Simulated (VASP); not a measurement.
SnTeS, 6 atoms in the cell. The cell holds a slab with vacuum, 6 atoms: a = 3.590 Å, b = 3.590 Å, c = 25.592 Å, α = 90.00°, β = 90.00°, γ = 120.00°. The cell was built by a generator and needn't be a form met in nature. The cell isn't the ideal one: upper layer slid by (1/6, 2/6) of the cell.

| Item | Value |
| --- | --- |
| Program | VASP 6.6.1 |
| Task | single point |
| Functional | PBE |
| Dispersion | D3(BJ) |
| Potentials or basis | VASP PAW PBE potentials, release 64 (Sn_d, S, Te) |
| Cutoff | 520 eV |
| k mesh | 9 × 9 × 1 |
| Occupations | gaussian, width 0.1 eV |
| Spin | no spin polarisation |
| Dipole correction | yes |
| Further INCAR settings | ALGO = Fast; EDIFF = 1e-06; NBANDS = 35 |

Potentials or basis: VASP PAW PBE potentials, release 64 (Sn_d, S, Te).

Launch:

```console
$ cat potpaw_PBE.64/Sn_d/POTCAR potpaw_PBE.64/S/POTCAR potpaw_PBE.64/Te/POTCAR > POTCAR
$ mpirun -np 1 vasp_std > vasp.out
```

Hardware: 1 thread of AMD EPYC 9R45 96-Core Processor (Zen 5) (shared host).

How long does it take, and how much memory?

Wall time 4.4 min on 1 thread of AMD EPYC 9R45 96-Core Processor (Zen 5), on a shared host, peak memory 0.5 GiB. Counts: scf iterations 25, k points 25.
